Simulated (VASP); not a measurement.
**Ac2Te: density of states with PBEsol**

Crystal: Ac2Te.

```
Ac Te
1.0
     0.00000    3.88749    3.88749
     3.88749    0.00000    3.88749
     3.88749    3.88749    0.00000
Ac Te
2 1
Direct
  0.25000 0.25000 0.25000
  0.75000 0.75000 0.75000
  0.00000 0.00000 0.00000
```

The cell comes from a database or a generator and needn't be the stable form of this composition.

```
Program                 : VASP 6.6.1
Task                    : density of states
Functional              : PBEsol
Potentials or basis     : VASP PAW PBE potentials, release 64 (Ac, Te)
Cutoff                  : 520 eV
k mesh                  : 8 × 8 × 8
Occupations             : gaussian, width 0.05 eV
Spin                    : no spin polarisation
Dipole correction       : no
k mesh for the DOS      : 12 × 12 × 12
Occupations for the DOS : tetrahedron
Further INCAR settings  : ALGO = Normal; EDIFF = 1e-07; NBANDS = 21
```

```json
{
 "Valence electrons inside the program's atomic spheres": "Ac 8.38; Te 3.46"
}
```

Levels at points of the mesh, in eV from the Fermi level:
```
           k point  band 10  band 11  band 12  band 13  band 14  band 15  band 16  band 17  band 18  band 19
(0.00, 0.00, 0.00)    -4.44    -4.44    -4.44    -1.66    -1.12    -1.12     2.64     2.64     2.64     3.97
(0.50, 0.00, 0.00)    -4.15    -3.85    -3.85     0.04     0.31     0.31     0.39     1.47     1.47     1.48
(0.50, 0.50, 0.00)    -5.02    -3.29    -3.29    -1.06    -0.81    -0.29     2.03     2.03     2.12     2.27
```

States per cell in windows of 1 eV (zero at the Fermi level; states under -8 eV left out):
```
from (eV)  total  Ac1_d  Ac2_d  Te3_p  Ac1_f  Ac2_f  Ac1_p
     -8.0   0.00   0.00   0.00   0.00   0.00   0.00   0.00
     -7.0   0.00   0.00   0.00   0.00   0.00   0.00   0.00
     -6.0   0.00   0.00   0.00   0.00   0.00   0.00   0.00
     -5.0   2.76   0.08   0.08   0.82   0.01   0.01   0.04
     -4.0   3.18   0.10   0.10   1.12   0.02   0.02   0.08
     -3.0   0.00   0.00   0.00   0.00   0.00   0.00   0.00
     -2.0   0.10   0.01   0.01   0.00   0.00   0.00   0.00
     -1.0   3.89   0.52   0.52   0.07   0.02   0.02   0.05
      0.0   3.31   0.43   0.43   0.11   0.06   0.06   0.04
      1.0   4.04   0.59   0.59   0.09   0.15   0.15   0.05
      2.0   4.64   0.63   0.63   0.10   0.34   0.34   0.07
      3.0   2.01   0.19   0.19   0.02   0.31   0.31   0.04
      4.0   0.00   0.00   0.00   0.00   0.00   0.00   0.00
      5.0   0.00   0.00   0.00   0.00   0.00   0.00   0.00
```

It took 3.4 min on 1 thread of Intel(R) Xeon(R) Platinum 8488C (Sapphire Rapids), with other jobs on the host, peak memory 0.38 GiB.

Caveat: spin-orbit coupling is left out, which moves the levels of the heavy elements.
